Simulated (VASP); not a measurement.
# LaAs (F-43m) in VASP: notebook

Runs on LaAs. Level: PBEsol. Tasks: single point.

All numbers are computed with VASP 6.6.1; they aren't measurements. Logs are shortened: lines on timing, memory, paths and dates and some standing lists are left out, and cuts for length are marked.

### 1 The cell of the first run

It takes space group F-43m (No. 216, cubic). Conventional cell: a = 6.701 Å, b = 6.701 Å, c = 6.701 Å, α = 90.00°, β = 90.00°, γ = 90.00°. Within 3.8 Å of La (site symmetry -43m) lie 4 As at 2.90 Å. Within 3.8 Å of As (site symmetry -43m) lie 4 La at 2.90 Å.

### 2 Single point, PBEsol (37.61 Å³/atom)

File INCAR:

```
  PREC = Accurate
  ENCUT = 500
  EDIFF = 1E-6
  ISMEAR = 0
  SIGMA = 0.05
  LREAL = F
  LASPH = T
  NELM = 200
  ALGO = Normal
  ISIF = 2
  LWAVE = F
  LCHARG = F
  GGA = PS
  NBANDS = 15
  GGA_COMPAT = F
  LMAXMIX = 6
```

File KPOINTS:

```
Automatic mesh
0
Gamma
  10 10 10
```

File POSCAR:

```
LaAs
1.0
    0.0000000000      3.3505002671      3.3505002671
    3.3505002671      0.0000000000      3.3505002671
    3.3505002671      3.3505002671      0.0000000000
La As
1 1
Direct
    0.0000000000      0.0000000000      0.0000000000
    0.2500000000      0.2500000000      0.2500000000
```

Potentials or basis: VASP PAW PBE potentials, release 64 (La, As).

The run is started by

```bash
$ cat potpaw_PBE.64/La/POTCAR potpaw_PBE.64/As/POTCAR > POTCAR
$ mpirun -np 1 vasp_std > vasp.out
```

OUTCAR:

```text
PREC = Accurate
   ENCUT = 500
   EDIFF = 1E-6
   ISMEAR = 0
   LREAL = F
   LASPH = T
   NELM = 200
   ISIF = 2
   GGA = PS

 ion  position               nearest neighbor table
   1  0.000  0.000  0.000-   2 2.90   2 2.90   2 2.90   2 2.90
   2  0.250  0.250  0.250-   1 2.90   1 2.90   1 2.90   1 2.90

  LATTYP: Found a face centered cubic cell.
 ALAT       =     6.7010005342

  Lattice vectors:

 A1 = (   0.0000000000,   3.3505002671,   3.3505002671)
 A2 = (   3.3505002671,   0.0000000000,   3.3505002671)
 A3 = (   3.3505002671,   3.3505002671,   0.0000000000)

Analysis of symmetry for initial positions (statically):
=====================================================================
 Subroutine PRICEL returns:
 Original cell was already a primitive cell.

 Routine SETGRP: Setting up the symmetry group for a
 face centered cubic supercell.

 Subroutine GETGRP returns: Found 24 space group operations
 (whereof 24 operations were pure point group operations)
 out of a pool of 48 trial point group operations.

The static configuration has the point symmetry T_d .

Analysis of symmetry for dynamics (positions and initial velocities):
=====================================================================
 Subroutine PRICEL returns:
 Original cell was already a primitive cell.

 Routine SETGRP: Setting up the symmetry group for a
 face centered cubic supercell.

 Subroutine GETGRP returns: Found 24 space group operations
 (whereof 24 operations were pure point group operations)
 out of a pool of 48 trial point group operations.

The dynamic configuration has the point symmetry T_d .

 Subroutine INISYM returns: Found 24 space group operations
 (whereof 24 operations are pure point group operations),
 and found     1 'primitive' translations

----------------------------------------------------------------------------------------

                                     Primitive cell

  volume of cell :      75.2244

  direct lattice vectors                    reciprocal lattice vectors
     0.000000000  3.350500267  3.350500267    -0.149231446  0.149231446  0.149231446
     3.350500267  0.000000000  3.350500267     0.149231446 -0.149231446  0.149231446
     3.350500267  3.350500267  0.000000000     0.149231446  0.149231446 -0.149231446

  length of vectors
     4.738322918  4.738322918  4.738322918     0.258476447  0.258476447  0.258476447

  position of ions in fractional coordinates (direct lattice)
     0.000000000  0.000000000  0.000000000
     0.250000000  0.250000000  0.250000000

  ion indices of the primitive-cell ions
   primitive index   ion index
                 1           1
                 2           2

----------------------------------------------------------------------------------------

 KPOINTS: Automatic mesh

Automatic generation of k-mesh.
 Grid dimensions read from file:
 generate k-points for:   10   10   10

 Generating k-lattice:

  Cartesian coordinates                     Fractional coordinates (reciprocal lattice)
    -0.014923145  0.014923145  0.014923145     0.100000000  0.000000000  0.000000000
     0.014923145 -0.014923145  0.014923145     0.000000000  0.100000000  0.000000000
     0.014923145  0.014923145 -0.014923145     0.000000000  0.000000000  0.100000000

  Length of vectors
     0.025847645  0.025847645  0.025847645

  Shift w.r.t. Gamma in fractional coordinates (k-lattice)
     0.000000000  0.000000000  0.000000000

 Subroutine IBZKPT returns following result:
 ===========================================

 Found     47 irreducible k-points:

 Following reciprocal coordinates:
            Coordinates               Weight
  0.000000  0.000000  0.000000      1.000000
  0.100000  0.000000  0.000000      8.000000
  0.200000  0.000000  0.000000      8.000000
  0.300000  0.000000  0.000000      8.000000
  0.400000  0.000000  0.000000      8.000000
  0.500000  0.000000  0.000000      4.000000
[... 16 lines left out ...]
  0.300000  0.300000  0.000000      6.000000
  0.400000  0.300000  0.000000     24.000000
 [... further k-points ...]
   k-points           NKPTS =     47   k-points in BZ     NKDIM =     47   number of bands    NBANDS=     15
   number of dos      NEDOS =    301   number of ions     NIONS =      2
   total plane-waves  NPLWV =  46656
   dimension x,y,z NGX =    36 NGY =   36 NGZ =   36
   dimension x,y,z NGXF=    72 NGYF=   72 NGZF=   72
   ions per type =               1   1
   NGX,Y,Z   is equivalent  to a cutoff of  12.63, 12.63, 12.63 a.u.
   NGXF,Y,Z  is equivalent  to a cutoff of  25.26, 25.26, 25.26 a.u.
 SYSTEM =  unknown system
   PREC   = accura    normal or accurate (medium, high low for compatibility)
   ISTART =      0    job   : 0-new  1-cont  2-samecut
   ICHARG =      2    charge: 1-file 2-atom 10-const
   ISPIN  =      1    spin polarized calculation?
   LNONCOLLINEAR =      F non collinear calculations
   LSORBIT =      F    spin-orbit coupling
   LASPH  =      T    aspherical Exc in radial PAW
   ENCUT  =  500.0 eV  36.75 Ry    6.06 a.u.   8.64  8.64  8.64*2*pi/ulx,y,z
   NELM   =    200;   NELMIN=  2; NELMDL= -5     # of ELM steps
   EDIFF  = 0.1E-05   stopping-criterion for ELM
   LREAL  =      F    real-space projection
   EDIFFG = 0.1E-04   stopping-criterion for IOM
   NSW    =      0    number of steps for IOM
   IBRION =     -1    ionic relax: 0-MD 1-quasi-New 2-CG
   NFREE  =      0    steps in history (QN), initial steepest desc. (CG)
   ISIF   =      2    stress and relaxation
   ISYM   =      2    0-nonsym 1-usesym 2-fastsym
   POTIM  = 0.5000    time-step for ionic-motion
   TEBEG  =    0.0;   TEEND  =   0.0 temperature during run
   PSTRESS=    0.0 pullay stress
   NELECT =      16.0000    total number of electrons
   NUPDOWN=      -1.0000    fix difference up-down
   EMIN   =  10.00;   EMAX   =-10.00  energy-range for DOS
   EFERMI =   0.00;   METHOD = LEGACY
   ISMEAR =     0;   SIGMA  =   0.05  broadening in eV -4-tet -1-fermi 0-gaus
   EFERMI_NEDOS =   21; number of points for ismear=-14 and -15
   IALGO  =     38    algorithm
   IMIX   =      4    mixing-type and parameters
     AMIX     =   0.40;   BMIX     =  1.00
     AMIX_MAG =   1.60;   BMIX_MAG =  1.00
  volume/ion in A,a.u.               =      37.61       253.82
  Fermi-wavevector in a.u.,A,eV,Ry     =   0.977226  1.846690 12.993174  0.954971
  Thomas-Fermi vector in A             =   2.107907
   LORBIT       =      0    0 simple, 1 ext, 2 COOP (PROOUT), +10 PAW based schemes
   GGA     = PS    functional components
   LHFCALC =     F    Hartree Fock is set to
   AEXX    =    0.0000 exact exchange contribution
   IVDW    =     0    specifies the selected vdW correction
   LEPSILON=     F    determine dielectric tensor
   LRPA    =     F    only Hartree local field effects (RPA)
 non-spin polarized calculation
 Gauss-broadening in eV      SIGMA  =   0.05
  energy-cutoff  :      500.00
  volume of cell :       75.22
 maximum number of plane-waves:      1925
   NGX = 17   NGY = 17   NGZ = 17

 number of electron      16.0000000 magnetization

 Free energy of the ion-electron system (eV)
  ---------------------------------------------------
  ext. energy  EPLUGINS =         0.00000000
  ---------------------------------------------------
  free energy    TOTEN  =       -12.39190039 eV

  energy without entropy =      -12.39190039  energy(sigma->0) =      -12.39190039

 E-fermi :   3.7321     XC(G=0):  -8.4393

 val. band max:        3.4324689568   @ k =  -0.3000   0.5000   0.2000
 cond. band min:       4.7621709541   @ k =  -0.3000   0.5000   0.2000
 fundamental gap:      1.3297019973
 Fermi energy:         3.7320772580

 k-point     1 :       0.0000    0.0000    0.0000
  band No.  band energies     occupation
      1     -28.5469      2.00000
      2     -12.2133      2.00000
      3     -12.2133      2.00000
      4     -12.2133      2.00000
      5      -5.6876      2.00000
      6       2.1663      2.00000
      7       2.1663      2.00000
      8       2.1663      2.00000
      9       4.9313      0.00000
     10       6.1976      0.00000
     11       6.1976      0.00000
     12       6.1976      0.00000
     13       6.3517      0.00000
     14       6.3619      0.00000
     15       6.3794      0.00000

 k-point     2 :       0.1000    0.0000    0.0000
  band No.  band energies     occupation
      1     -28.5455      2.00000
      2     -12.2458      2.00000
      3     -12.2169      2.00000
      4     -12.2169      2.00000
      5      -5.6290      2.00000
      6       2.0722      2.00000
      7       2.2107      2.00000
      8       2.2107      2.00000
      9       5.1544      0.00000
     10       6.1076      0.00000
     11       6.1076      0.00000
     12       6.1881      0.00000
     13       6.3188      0.00000
     14       6.3188      0.00000
     15       6.3800      0.00000

 k-point     3 :       0.2000    0.0000    0.0000
  band No.  band energies     occupation
      1     -28.5419      2.00000
      2     -12.3285      2.00000
      3     -12.2260      2.00000
      4     -12.2260      2.00000
      5      -5.4812      2.00000
      6       1.9395      2.00000
      7       2.3221      2.00000
      8       2.3221      2.00000
      9       5.5542      0.00000
     10       5.9794      0.00000
     11       5.9794      0.00000
     12       6.1693      0.00000
     13       6.3156      0.00000
     14       6.3156      0.00000
     15       6.3818      0.00000
[... 343 lines left out ...]
 k-point    23 :       0.3000    0.3000    0.0000
  band No.  band energies     occupation
      1     -28.5343      2.00000
      2     -12.4406      2.00000
      3     -12.2726      2.00000
      4     -12.2726      2.00000
      5      -5.1807      2.00000
      6       1.5010      2.00000
      7       2.8665      2.00000
      8       2.8665      2.00000
      9       4.9457      0.00000
     10       6.0082      0.00000
     11       6.1667      0.00000
     12       6.2610      0.00000
     13       6.2610      0.00000
     14       6.3877      0.00000
     15       6.4242      0.00000

 k-point    24 :       0.4000    0.3000    0.0000
  band No.  band energies     occupation
      1     -28.5314      2.00000
      2     -12.4865      2.00000
      3     -12.2910      2.00000
      4     -12.2830      2.00000
      5      -5.0757      2.00000
      6       1.5227      2.00000
      7       2.9973      2.00000
      8       3.0311      2.00000
      9       4.9307      0.00000
     10       6.0266      0.00000
     11       6.1488      0.00000
     12       6.2473      0.00000
     13       6.2644      0.00000
     14       6.3784      0.00000
     15       6.4351      0.00000

 [... further k-points ...]

------------------------ aborting loop because EDIFF is reached ----------------------------------------

  FORCE on cell =-STRESS in cart. coord.  units (eV):
  Direction    XX          YY          ZZ          XY          YZ          ZX
  --------------------------------------------------------------------------------------
  -------------------------------------------------------------------------------------
  Total        0.1921273      0.1921273      0.1921273     -0.0000000     -0.0000000     -0.0000000
  in kB        4.0920474      4.0920474      4.0920474     -0.0000000     -0.0000000     -0.0000000
  external PRESSURE =       4.0920474 kB  Pullay stress =       0.0000000 kB

 VOLUME and BASIS-vectors are now :
 -----------------------------------------------------------------------------
  energy-cutoff  :      500.00
  volume of cell :       75.22
      direct lattice vectors                 reciprocal lattice vectors
     0.000000000  3.350500267  3.350500267    -0.149231446  0.149231446  0.149231446
     3.350500267  0.000000000  3.350500267     0.149231446 -0.149231446  0.149231446
     3.350500267  3.350500267  0.000000000     0.149231446  0.149231446 -0.149231446

 POSITION                                       TOTAL-FORCE (eV/Angst)
 -----------------------------------------------------------------------------------
      0.00000      0.00000      0.00000        -0.000000      0.000000      0.000000
      1.67525      1.67525      1.67525         0.000000     -0.000000     -0.000000
 -----------------------------------------------------------------------------------
    total drift:                                0.000000      0.000000     -0.000000

  FREE ENERGIE OF THE ION-ELECTRON SYSTEM (eV)
  ---------------------------------------------------
  free  energy   TOTEN  =       -12.3919003911 eV

  energy  without entropy=      -12.3919003911  energy(sigma->0) =      -12.39190039
```

It took 63 s on 1 thread of Intel Xeon 8481C, shared host; peak memory 0.25 GiB.

What came out:

```yaml
Free_energy: -12.3919 eV
Pressure: 0.4 GPa
Band_gap_on_the_k_mesh: 1.33 eV
```

Caveat: the PAW data sets were made with another functional, which shifts forces and pressure a little; spin-orbit coupling is left out, which moves the levels of the heavy elements. A k mesh can miss the band edges.

[end of part 1 of 2]
